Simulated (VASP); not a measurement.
# EuF2 (Fm-3m) in VASP: single point with LDA+U

Aim: the single point of EuF2 with LDA+U.

All numbers are computed with VASP 6.6.1; they aren't measurements. Logs are shortened: lines on timing, memory, paths and dates and some standing lists are left out, and cuts for length are marked.

### 1 The cell of the first run

Symmetry: Fm-3m, No. 225, cubic system. The conventional cell has a = 5.796 Å, b = 5.796 Å, c = 5.796 Å, α = 90.00°, β = 90.00°, γ = 90.00°. Eu (site symmetry m-3m) has 8 F at 2.51 Å within 3.3 Å. Within 3.3 Å of F (site symmetry -43m) lie 4 Eu at 2.51 Å and 6 F at 2.90 Å.

### 2 Single point, LDA+U, collinear spin, ferromagnetic start

Contents of INCAR:

```
SYSTEM = EuF2
  ALGO = Normal
  EDIFF = 1E-6
  ENCUT = 520
  GGA = CA
  ISIF = 2
  ISMEAR = 0
  ISPIN = 2
  LASPH = .True.
  LCHARG = .True.
  LDAU = .True.
  LDAUJ = 0.7 0
  LDAUL = 3 -1
  LDAUPRINT = 1
  LDAUTYPE = 1
  LDAUU = 4 0
  LELF = .True.
  LMAXMIX = 6
  LORBIT = 11
  LREAL = .False.
  LVHAR = .True.
  LWAVE = .False.
  MAGMOM = 7 0 0
  NBANDS = 26
  NELM = 150
  PREC = Accurate
  SIGMA = 0.05
```

Contents of KPOINTS:

```
k-points
0
Gamma
  6 6 6
  0 0 0
```

Contents of POSCAR:

```
EuF2
1.0
    0.0000000000      2.8979990200      2.8979990200
    2.8979990200      0.0000000000      2.8979990200
    2.8979990200      2.8979990200      0.0000000000
Eu F
1 2
Direct
    0.0000000000      0.0000000000      0.0000000000
    0.2500000000      0.2500000000      0.2500000000
    0.7500000000      0.7500000000      0.7500000000
```

Potentials or basis: VASP PAW PBE potentials, release 64 (Eu, F).

Command:

```sh
$ cat potpaw_PBE.64/Eu/POTCAR potpaw_PBE.64/F/POTCAR > POTCAR
$ mpirun -np 1 vasp_std > vasp.out
```

OUTCAR:

```text
SYSTEM = EuF2
   EDIFF = 1E-6
   ENCUT = 520
   GGA = CA
   ISIF = 2
   ISMEAR = 0
   ISPIN = 2
   LASPH = .True.
   LORBIT = 11
   LREAL = .False.
   NELM = 150
   PREC = Accurate

 ion  position               nearest neighbor table
   1  0.000  0.000  0.000-   3 2.51   3 2.51   3 2.51   2 2.51   2 2.51   2 2.51   3 2.51   2 2.51

   2  0.250  0.250  0.250-   1 2.51   1 2.51   1 2.51   1 2.51
   3  0.750  0.750  0.750-   1 2.51   1 2.51   1 2.51   1 2.51

  LATTYP: Found a face centered cubic cell.
 ALAT       =     5.7959980400

  Lattice vectors:

 A1 = (   0.0000000000,   2.8979990200,   2.8979990200)
 A2 = (   2.8979990200,   0.0000000000,   2.8979990200)
 A3 = (   2.8979990200,   2.8979990200,   0.0000000000)

Analysis of symmetry for initial positions (statically):
=====================================================================
 Subroutine PRICEL returns:
 Original cell was already a primitive cell.

 Routine SETGRP: Setting up the symmetry group for a
 face centered cubic supercell.

 Subroutine GETGRP returns: Found 48 space group operations
 (whereof 48 operations were pure point group operations)
 out of a pool of 48 trial point group operations.

The static configuration has the point symmetry O_h .

Analysis of symmetry for dynamics (positions and initial velocities):
=====================================================================
 Subroutine PRICEL returns:
 Original cell was already a primitive cell.

 Routine SETGRP: Setting up the symmetry group for a
 face centered cubic supercell.

 Subroutine GETGRP returns: Found 48 space group operations
 (whereof 48 operations were pure point group operations)
 out of a pool of 48 trial point group operations.

The dynamic configuration has the point symmetry O_h .

Analysis of structural, dynamic, and magnetic symmetry:
=====================================================================
 Subroutine PRICEL returns:
 Original cell was already a primitive cell.

 Routine SETGRP: Setting up the symmetry group for a
 face centered cubic supercell.

 Subroutine GETGRP returns: Found 48 space group operations
 (whereof 48 operations were pure point group operations)
 out of a pool of 48 trial point group operations.

The overall configuration has the point symmetry O_h .

[... 171 lines left out ...]
  o =  0.9795  v =  0.6124  0.0000 -0.7906  0.0000 -0.0004  0.0029 -0.0003  0.0000  0.0000  0.0000  0.0000  0.0000  0.0000  0.0000      0.0000  0.0000  0.0000  0.0000  0.0000  0.0000  0.0000  0.0000  0.0000  0.0000  0.0000  0.0000  0.0000  0.0000
  o =  0.9907  v = -0.0000  1.0000  0.0000  0.0000  0.0000 -0.0000  0.0000  0.0000  0.0000  0.0000  0.0000  0.0000  0.0000  0.0000      0.0000  0.0000  0.0000  0.0000  0.0000  0.0000  0.0000  0.0000  0.0000  0.0000  0.0000  0.0000  0.0000  0.0000

 number of electron      30.9999966 magnetization       6.9999992

 Free energy of the ion-electron system (eV)
  ---------------------------------------------------
  ext. energy  EPLUGINS =         0.00000000
  ---------------------------------------------------
  free energy    TOTEN  =       -27.28198485 eV

  energy without entropy =      -27.28198485  energy(sigma->0) =      -27.28198485

 E-fermi :   3.5285     XC(G=0): -10.3811

 val. band max:        3.3108176693   @ k =   0.5000   0.5000   0.0000
 cond. band min:       3.7302695767   @ k =   0.0000   0.0000   0.0000
 fundamental gap:      0.4194519074
 Fermi energy:         3.5284974790

 spin component 1

 k-point     1 :       0.0000    0.0000    0.0000
  band No.  band energies     occupation
      1     -36.9866      1.00000
      2     -21.6033      1.00000
      3     -21.1264      1.00000
      4     -16.0165      1.00000
      5     -16.0165      1.00000
      6     -16.0165      1.00000
[... 453 lines left out ...]
     25      11.8655      0.00000
     26      12.1262      0.00000
 Fermi energy:         3.5284974790

 spin component 2

 k-point     1 :       0.0000    0.0000    0.0000
  band No.  band energies     occupation
      1     -34.1652      1.00000
      2     -21.5727      1.00000
      3     -21.1301      1.00000
      4     -13.9136      1.00000
      5     -13.9136      1.00000
      6     -13.9136      1.00000
[... 453 lines left out ...]
     25      12.5559      0.00000
     26      12.8791      0.00000

------------------------ aborting loop because EDIFF is reached ----------------------------------------

  FORCE on cell =-STRESS in cart. coord.  units (eV):
  Direction    XX          YY          ZZ          XY          YZ          ZX
  --------------------------------------------------------------------------------------
  -------------------------------------------------------------------------------------
  Total       -1.4383919     -1.4383919     -1.4383919     -0.0000000     -0.0000000      0.0000000
  in kB      -47.3438007    -47.3438007    -47.3438007     -0.0000000     -0.0000000      0.0000000
  external PRESSURE =     -47.3438007 kB  Pullay stress =       0.0000000 kB

 VOLUME and BASIS-vectors are now :
 -----------------------------------------------------------------------------
  energy-cutoff  :      520.00
  volume of cell :       48.68
      direct lattice vectors                 reciprocal lattice vectors
     0.000000000  2.897999020  2.897999020    -0.172532840  0.172532840  0.172532840
     2.897999020  0.000000000  2.897999020     0.172532840 -0.172532840  0.172532840
     2.897999020  2.897999020  0.000000000     0.172532840  0.172532840 -0.172532840

 POSITION                                       TOTAL-FORCE (eV/Angst)
 -----------------------------------------------------------------------------------
      0.00000      0.00000      0.00000        -0.000000     -0.000000     -0.000000
      1.44900      1.44900      1.44900        -0.000000     -0.000000     -0.000000
      4.34700      4.34700      4.34700         0.000000      0.000000      0.000000
 -----------------------------------------------------------------------------------
    total drift:                                0.000000     -0.000000      0.000000

  FREE ENERGIE OF THE ION-ELECTRON SYSTEM (eV)
  ---------------------------------------------------
  free  energy   TOTEN  =       -27.2819848500 eV

  energy  without entropy=      -27.2819848500  energy(sigma->0) =      -27.28198485

 total charge

# of ion       s       p       d       f       tot
--------------------------------------------------
    1        2.010   5.741   0.207   6.864  14.821
    2        1.725   4.342   0.000   0.000   6.067
    3        1.725   4.342   0.000   0.000   6.067
--------------------------------------------------
tot          5.459  14.425   0.207   6.864  26.954

 magnetization (x)

# of ion       s       p       d       f       tot
--------------------------------------------------
    1       -0.012  -0.095   0.023   6.823   6.739
    2       -0.001  -0.013   0.000   0.000  -0.014
    3       -0.001  -0.013   0.000   0.000  -0.014
--------------------------------------------------
tot         -0.014  -0.121   0.023   6.823   6.712
```

stdout:

```text
POSCAR found type information on POSCAR EuF
 POSCAR found :  2 types and       3 ions
 scaLAPACK will be used
 -----------------------------------------------------------------------------
|                                                                             |
|                                                                             |
|     You enforced a specific xc type in the INCAR file but a different       |
|     I HOPE YOU KNOW WHAT YOU ARE DOING!                                     |
|                                                                             |
 -----------------------------------------------------------------------------

 LDA part: xc-table for (Slater(with rela. corr.)+CA(PZ))
 , standard interpolation
 POSCAR, INCAR and KPOINTS ok, starting setup
 FFT: planning ... GRIDC
 FFT: planning ... GRID_SOFT
 FFT: planning ... GRID
 WAVECAR not read
 entering main loop
```

It took 59 s on 1 thread of Intel Xeon Platinum 8375C at 2.90GHz (Ice Lake), shared host; peak memory 0.19 GiB.

Results:

| Property | Result |
| --- | --- |
| Free energy | -27.2820 eV |
| Pressure | -4.7 GPa |
| Band gap on the k mesh | 0.42 eV (least direct gap 0.50 eV) |
| Net moment | 7.00 μB per cell |
| Site moments | Eu +6.74; F -0.01 μB |
| Valence electrons inside the program's atomic spheres | Eu 14.82; F 6.07 |

Levels at points of the mesh, in eV from the valence-band top:
Spin up:
```tsv
k point	band 17	band 18	band 19	band 20	band 21	band 22
(0.00, 0.00, 0.00)	-0.08	-0.08	-0.08	0.42	3.39	3.39
(0.50, 0.00, 0.00)	-0.08	-0.08	-0.05	3.55	3.55	3.65
(0.50, 0.50, 0.00)	-0.10	-0.10	0.00	1.56	3.60	4.94
```
Spin down:
```tsv
k point	band 8	band 9	band 10	band 11	band 12	band 13	band 14	band 15	band 16	band 17
(0.00, 0.00, 0.00)	-7.71	-7.71	-6.00	-6.00	-6.00	0.76	4.22	4.22	6.99	6.99
(0.50, 0.00, 0.00)	-7.19	-6.85	-6.56	-6.27	-6.27	3.99	4.28	4.31	4.31	7.00
(0.50, 0.50, 0.00)	-6.69	-6.69	-6.22	-6.22	-5.94	2.01	4.35	5.97	6.90	7.01
```

Eigenvalues of the final occupation matrices:
| site | spin | trace | eigenvalues |
| --- | --- | --- | --- |
| site 1 f | 1 | 6.85 | 0.97 0.97 0.97 0.98 0.98 0.98 0.99 |
| site 1 f | 2 | 0.02 | 0.00 0.00 0.00 0.00 0.00 0.00 0.01 |

Caveat: the cell stands under tension; semilocal functionals underestimate gaps, and a narrow one can read as zero; the PAW data sets were made with another functional, which shifts forces and pressure a little; spin-orbit coupling is left out, which moves the levels of the heavy elements; a cell with one magnetic atom can't hold antiferromagnetic order, which such compounds often take. A k mesh can miss the band edges.
